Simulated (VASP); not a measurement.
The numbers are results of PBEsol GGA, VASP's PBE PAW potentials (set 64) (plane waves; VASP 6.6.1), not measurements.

Input for VASP

### KPOINTS
```
Automatic mesh
0
Gamma
3 3 3
0 0 0
```

### QPOINTS
```
k-points along high-symmetry lines
13
Line-mode
Cartesian
  0.000000   0.000000   0.000000 ! GAMMA
  0.000000   0.186562   0.000000 ! X

  0.000000   0.186562   0.000000 ! X
  0.046640   0.186562   0.046640 ! U

  0.139921   0.139921   0.000000 ! K
  0.000000   0.000000   0.000000 ! GAMMA

  0.000000   0.000000   0.000000 ! GAMMA
  0.093281   0.093281   0.093281 ! L

  0.093281   0.093281   0.093281 ! L
  0.093281   0.186562   0.000000 ! W

  0.093281   0.186562   0.000000 ! W
  0.000000   0.186562   0.000000 ! X
```

**INCAR**
```
SYSTEM = TmS
PREC = Accurate
ENCUT = 400
EDIFF = 1E-7
NELM = 100
ALGO = Normal
LREAL = .FALSE.
LASPH = .TRUE.
ISMEAR = 1
SIGMA = 0.1
GGA = PS
LMAXMIX = 6
LWAVE = .FALSE.
LCHARG = .FALSE.
IBRION = 6
NFREE = 2
POTIM = 0.015
NSW = 1
ISIF = 2
LPHON_DISPERSION = .TRUE.
```

File POSCAR:
```
TmS
1
    0.0000000000     8.0402338017     8.0402338017
    8.0402338017     0.0000000000     8.0402338017
    8.0402338017     8.0402338017     0.0000000000
Tm S
27 27
Direct
  0.1666666667   0.1666666667   0.1666666667
  0.1666666667   0.1666666667   0.5000000000
  0.1666666667   0.1666666667   0.8333333333
  0.1666666667   0.5000000000   0.1666666667
  0.1666666667   0.5000000000   0.5000000000
  0.1666666667   0.5000000000   0.8333333333
  0.1666666667   0.8333333333   0.1666666667
  0.1666666667   0.8333333333   0.5000000000
  0.1666666667   0.8333333333   0.8333333333
  0.5000000000   0.1666666667   0.1666666667
  0.5000000000   0.1666666667   0.5000000000
  0.5000000000   0.1666666667   0.8333333333
  0.5000000000   0.5000000000   0.1666666667
  0.5000000000   0.5000000000   0.5000000000
  0.5000000000   0.5000000000   0.8333333333
  0.5000000000   0.8333333333   0.1666666667
  0.5000000000   0.8333333333   0.5000000000
  0.5000000000   0.8333333333   0.8333333333
  0.8333333333   0.1666666667   0.1666666667
  0.8333333333   0.1666666667   0.5000000000
  0.8333333333   0.1666666667   0.8333333333
  0.8333333333   0.5000000000   0.1666666667
  0.8333333333   0.5000000000   0.5000000000
  0.8333333333   0.5000000000   0.8333333333
  0.8333333333   0.8333333333   0.1666666667
  0.8333333333   0.8333333333   0.5000000000
  0.8333333333   0.8333333333   0.8333333333
  0.0000000000   0.0000000000   0.0000000000
  0.0000000000   0.0000000000   0.3333333333
  0.0000000000   0.0000000000   0.6666666667
  0.0000000000   0.3333333333   0.0000000000
  0.0000000000   0.3333333333   0.3333333333
  0.0000000000   0.3333333333   0.6666666667
  0.0000000000   0.6666666667   0.0000000000
  0.0000000000   0.6666666667   0.3333333333
  0.0000000000   0.6666666667   0.6666666667
  0.3333333333   0.0000000000   0.0000000000
  0.3333333333   0.0000000000   0.3333333333
  0.3333333333   0.0000000000   0.6666666667
  0.3333333333   0.3333333333   0.0000000000
  0.3333333333   0.3333333333   0.3333333333
  0.3333333333   0.3333333333   0.6666666667
  0.3333333333   0.6666666667   0.0000000000
  0.3333333333   0.6666666667   0.3333333333
  0.3333333333   0.6666666667   0.6666666667
  0.6666666667   0.0000000000   0.0000000000
  0.6666666667   0.0000000000   0.3333333333
  0.6666666667   0.0000000000   0.6666666667
  0.6666666667   0.3333333333   0.0000000000
  0.6666666667   0.3333333333   0.3333333333
  0.6666666667   0.3333333333   0.6666666667
  0.6666666667   0.6666666667   0.0000000000
  0.6666666667   0.6666666667   0.3333333333
  0.6666666667   0.6666666667   0.6666666667
```

POTCAR, in this order: Tm_3 S (PBE.64 set). Program: vasp_std.

What VASP printed:

**OSZICAR**
```
       N       E                     dE             d eps       ncg     rms          rms(c)
DAV:   1     0.441387125024E+04    0.44139E+04   -0.13224E+05  1944   0.134E+03
DAV:   2     0.496738278579E+03   -0.39171E+04   -0.38282E+04  2200   0.608E+02
DAV:   3    -0.277542377885E+03   -0.77428E+03   -0.73378E+03  3220   0.180E+02
DAV:   4    -0.362167322792E+03   -0.84625E+02   -0.82989E+02  3152   0.559E+01
DAV:   5    -0.364945771986E+03   -0.27784E+01   -0.27010E+01  3120   0.129E+01    0.120E+02
DAV:   6    -0.361648276771E+03    0.32975E+01   -0.12433E+01  2704   0.644E+00    0.761E+01
DAV:   7    -0.362375503933E+03   -0.72723E+00   -0.61208E+00  2792   0.507E+00    0.347E+00
DAV:   8    -0.362065494080E+03    0.31001E+00   -0.20784E+00  2696   0.269E+00    0.847E-01
DAV:   9    -0.362068627278E+03   -0.31332E-02   -0.57986E-02  2904   0.552E-01    0.494E-01
DAV:  10    -0.362068903209E+03   -0.27593E-03   -0.22198E-03  2896   0.101E-01    0.162E-01
DAV:  11    -0.362068855798E+03    0.47411E-04   -0.13419E-04  3000   0.236E-02    0.123E-01
DAV:  12    -0.362068833689E+03    0.22109E-04   -0.10187E-04  2696   0.163E-02    0.769E-03
DAV:  13    -0.362068834978E+03   -0.12886E-05   -0.35974E-06  2672   0.446E-03    0.775E-03
DAV:  14    -0.362068835390E+03   -0.41185E-06   -0.14993E-07  1520   0.102E-03    0.220E-03
DAV:  15    -0.362068835782E+03   -0.39220E-06   -0.47066E-08  1392   0.105E-03    0.273E-03
DAV:  16    -0.362068835802E+03   -0.20420E-07   -0.22616E-08  1360   0.668E-04
   1 F= -.36206884E+03 E0= -.36205735E+03  d E =-.344482E-01
 Found     2 degrees of freedom:
       N       E                     dE             d eps       ncg     rms          rms(c)
DAV:   1    -0.362065109931E+03    0.37259E-02   -0.41622E-01  3952   0.200E+00    0.266E-01
DAV:   2    -0.362067991115E+03   -0.28812E-02   -0.30056E-02  3840   0.354E-01    0.120E-01
DAV:   3    -0.362068015076E+03   -0.23961E-04   -0.13911E-03  4480   0.945E-02    0.697E-02
DAV:   4    -0.362068014962E+03    0.11341E-06   -0.16324E-04  4456   0.336E-02    0.234E-02
DAV:   5    -0.362068015191E+03   -0.22859E-06   -0.19206E-05  3936   0.997E-03    0.119E-02
DAV:   6    -0.362068015232E+03   -0.40589E-07   -0.22843E-06  4104   0.355E-03    0.706E-03
DAV:   7    -0.362068015136E+03    0.95501E-07   -0.41193E-07  3120   0.210E-03
   2 F= -.36206802E+03 E0= -.36205654E+03  d E =-.344143E-01
       N       E                     dE             d eps       ncg     rms          rms(c)
DAV:   1    -0.362057760777E+03    0.10254E-01   -0.14795E+00  3962   0.361E+00    0.519E-01
DAV:   2    -0.362067975609E+03   -0.10215E-01   -0.10742E-01  3904   0.667E-01    0.239E-01
DAV:   3    -0.362068008010E+03   -0.32402E-04   -0.47938E-03  4480   0.181E-01    0.133E-01
DAV:   4    -0.362068015151E+03   -0.71404E-05   -0.54213E-04  4456   0.579E-02    0.449E-02
DAV:   5    -0.362068015932E+03   -0.78089E-06   -0.57499E-05  3992   0.172E-02    0.222E-02
DAV:   6    -0.362068015580E+03    0.35149E-06   -0.73810E-06  4032   0.617E-03    0.133E-02
DAV:   7    -0.362068015215E+03    0.36537E-06   -0.17244E-06  4416   0.417E-03    0.431E-03
DAV:   8    -0.362068015187E+03    0.27871E-07   -0.57762E-07  3888   0.212E-03
   3 F= -.36206802E+03 E0= -.36205654E+03  d E =-.344142E-01
       N       E                     dE             d eps       ncg     rms          rms(c)
DAV:   1    -0.362062701161E+03    0.53141E-02   -0.65105E-01  3599   0.213E+00    0.384E-01
DAV:   2    -0.362067875870E+03   -0.51747E-02   -0.54173E-02  4048   0.604E-01    0.253E-01
DAV:   3    -0.362067842487E+03    0.33383E-04   -0.16879E-03  4552   0.124E-01    0.174E-01
DAV:   4    -0.362067745636E+03    0.96851E-04   -0.38140E-04  4200   0.450E-02    0.511E-02
DAV:   5    -0.362067741794E+03    0.38417E-05   -0.11587E-04  4464   0.228E-02    0.284E-02
DAV:   6    -0.362067737362E+03    0.44317E-05   -0.99483E-06  4704   0.770E-03    0.206E-02
DAV:   7    -0.362067732382E+03    0.49804E-05   -0.47423E-06  3704   0.539E-03    0.101E-02
DAV:   8    -0.362067729802E+03    0.25796E-05   -0.46636E-06  4264   0.485E-03    0.287E-03
DAV:   9    -0.362067728687E+03    0.11152E-05   -0.10727E-06  3936   0.257E-03    0.182E-03
DAV:  10    -0.362067727072E+03    0.16154E-05   -0.73796E-07  2848   0.300E-03    0.685E-04
DAV:  11    -0.362067725870E+03    0.12015E-05   -0.12945E-06  3368   0.324E-03    0.109E-03
DAV:  12    -0.362067725226E+03    0.64446E-06   -0.76628E-07  3368   0.247E-03    0.855E-04
DAV:  13    -0.362067724876E+03    0.34935E-06   -0.39765E-07  2552   0.193E-03    0.175E-03
DAV:  14    -0.362067724805E+03    0.70937E-07   -0.16277E-07  1824   0.156E-03
   4 F= -.36206772E+03 E0= -.36205624E+03  d E =-.344404E-01
       N       E                     dE             d eps       ncg     rms          rms(c)
DAV:   1    -0.362061784287E+03    0.59406E-02   -0.86696E-01  2980   0.112E+00    0.569E-01
DAV:   2    -0.362068057348E+03   -0.62731E-02   -0.66321E-02  4184   0.643E-01    0.420E-01
DAV:   3    -0.362067862879E+03    0.19447E-03   -0.14464E-03  4624   0.116E-01    0.291E-01
DAV:   4    -0.362067715595E+03    0.14728E-03   -0.10274E-03  3976   0.561E-02    0.652E-02
DAV:   5    -0.362067731517E+03   -0.15923E-04   -0.27457E-04  3936   0.323E-02    0.345E-02
DAV:   6    -0.362067729149E+03    0.23690E-05   -0.10313E-05  4336   0.891E-03    0.236E-02
DAV:   7    -0.362067724113E+03    0.50360E-05   -0.17573E-05  3528   0.763E-03    0.126E-02
DAV:   8    -0.362067724647E+03   -0.53491E-06   -0.66078E-06  4096   0.448E-03    0.339E-03
DAV:   9    -0.362067724616E+03    0.31090E-07   -0.13469E-07  2224   0.103E-03
   5 F= -.36206772E+03 E0= -.36205624E+03  d E =-.344405E-01
```

### OUTCAR
```
------------------------ aborting loop because EDIFF is reached ----------------------------------------
  FORCE on cell =-STRESS in cart. coord.  units (eV):
  Direction    XX          YY          ZZ          XY          YZ          ZX
  --------------------------------------------------------------------------------------
  Total       -0.2635619     -0.2725656     -0.2725656      0.0000000      0.0000000      0.0000000
  in kB       -0.4062161     -0.4200931     -0.4200931      0.0000000      0.0000000      0.0000000
  external PRESSURE =      -0.4154674 kB  Pullay stress =       0.0000000 kB
  volume of cell :     1039.53
      direct lattice vectors                 reciprocal lattice vectors
     0.000000000  8.040233802  8.040233802    -0.062187246  0.062187246  0.062187246
     8.040233802  0.000000000  8.040233802     0.062187246 -0.062187246  0.062187246
     8.040233802  8.040233802  0.000000000     0.062187246  0.062187246 -0.062187246
 POSITION                                       TOTAL-FORCE (eV/Angst)
 -----------------------------------------------------------------------------------
      2.68008      2.68008      2.68008        -0.001031     -0.000690     -0.000690
      5.36016      5.36016      2.68008        -0.000993     -0.000696      0.000696
      8.04023      8.04023      2.68008        -0.000545      0.000000      0.000053
      5.36016      2.68008      5.36016        -0.000993      0.000696     -0.000696
      8.04023      5.36016      5.36016         0.000967     -0.000029     -0.000029
     10.72031      8.04023      5.36016        -0.002084      0.000000     -0.001861
      8.04023      2.68008      8.04023        -0.000545      0.000053     -0.000000
     10.72031      5.36016      8.04023        -0.002084     -0.001861     -0.000000
     13.40039      8.04023      8.04023        -0.054731      0.000000     -0.000000
      2.68008      5.36016      5.36016        -0.001031      0.000690      0.000690
      5.36016      8.04023      5.36016        -0.002084     -0.000000      0.001798
      8.04023     10.72031      5.36016         0.000967      0.000029     -0.000029
      5.36016      5.36016      8.04023        -0.002084      0.001798     -0.000000
      8.04023      8.04023      8.04023         0.003087      0.000000     -0.000000
     10.72031     10.72031      8.04023        -0.002084      0.001861     -0.000000
      8.04023      5.36016     10.72031         0.000967     -0.000029      0.000029
     10.72031      8.04023     10.72031        -0.002084      0.000000      0.001861
     13.40039     10.72031     10.72031        -0.000993      0.000696      0.000696
      2.68008      8.04023      8.04023        -0.050700      0.000000     -0.000000
      5.36016     10.72031      8.04023        -0.002084     -0.001798     -0.000000
      8.04023     13.40039      8.04023        -0.000545     -0.000053     -0.000000
      5.36016      8.04023     10.72031        -0.002084      0.000000     -0.001798
      8.04023     10.72031     10.72031         0.000967      0.000029      0.000029
     10.72031     13.40039     10.72031        -0.001031      0.000690     -0.000690
      8.04023      8.04023     13.40039        -0.000545      0.000000     -0.000053
     10.72031     10.72031     13.40039        -0.001031     -0.000690      0.000690
     13.40039     13.40039     13.40039        -0.000993     -0.000696     -0.000696
     -0.01500      0.00000      0.00000         0.147660      0.000000     -0.000000
      2.68008      2.68008      0.00000        -0.001253     -0.001261     -0.000000
      5.36016      5.36016      0.00000        -0.001235     -0.001247     -0.000000
      2.68008      0.00000      2.68008        -0.001253      0.000000     -0.001261
      5.36016      2.68008      2.68008         0.000737      0.000179      0.000179
      8.04023      5.36016      2.68008        -0.000964      0.000033     -0.000033
      5.36016      0.00000      5.36016        -0.001235      0.000000     -0.001247
      8.04023      2.68008      5.36016        -0.000964     -0.000033      0.000033
     10.72031      5.36016      5.36016         0.000854      0.000072      0.000072
      0.00000      2.68008      2.68008        -0.000964     -0.000033     -0.000033
      2.68008      5.36016      2.68008         0.000854      0.000072     -0.000072
      5.36016      8.04023      2.68008        -0.001235      0.000000      0.001247
      2.68008      2.68008      5.36016         0.000854     -0.000072      0.000072
      5.36016      5.36016      5.36016         0.000737     -0.000179     -0.000179
      8.04023      8.04023      5.36016         0.000131      0.000000     -0.000217
      5.36016      2.68008      8.04023        -0.001235      0.001247     -0.000000
      8.04023      5.36016      8.04023         0.000131     -0.000217     -0.000000
     10.72031      8.04023      8.04023        -0.007519      0.000000     -0.000000
      0.00000      5.36016      5.36016        -0.000964      0.000033      0.000033
      2.68008      8.04023      5.36016        -0.001253      0.000000      0.001261
      5.36016     10.72031      5.36016         0.000737      0.000179     -0.000179
      2.68008      5.36016      8.04023        -0.001253      0.001261     -0.000000
      5.36016      8.04023      8.04023        -0.007798      0.000000     -0.000000
      8.04023     10.72031      8.04023         0.000131      0.000217     -0.000000
      5.36016      5.36016     10.72031         0.000737     -0.000179      0.000179
      8.04023      8.04023     10.72031         0.000131      0.000000      0.000217
     10.72031     10.72031     10.72031         0.000854     -0.000072     -0.000072
 -----------------------------------------------------------------------------------
    total drift:                               -0.000333      0.000000      0.000000
  FREE ENERGIE OF THE ION-ELECTRON SYSTEM (eV)
  ---------------------------------------------------
  free  energy   TOTEN  =      -362.0677246163 eV

  energy  without entropy=     -362.0332841547  energy(sigma->0) =     -362.05624446
```
(Selected blocks of OUTCAR.)

The 4f electrons are frozen in the core of the lanthanide potential, so 4f levels, which can set the real gap, and their magnetism are missing.

The cell is a supercell, built from a database entry that may be metastable or hypothetical.
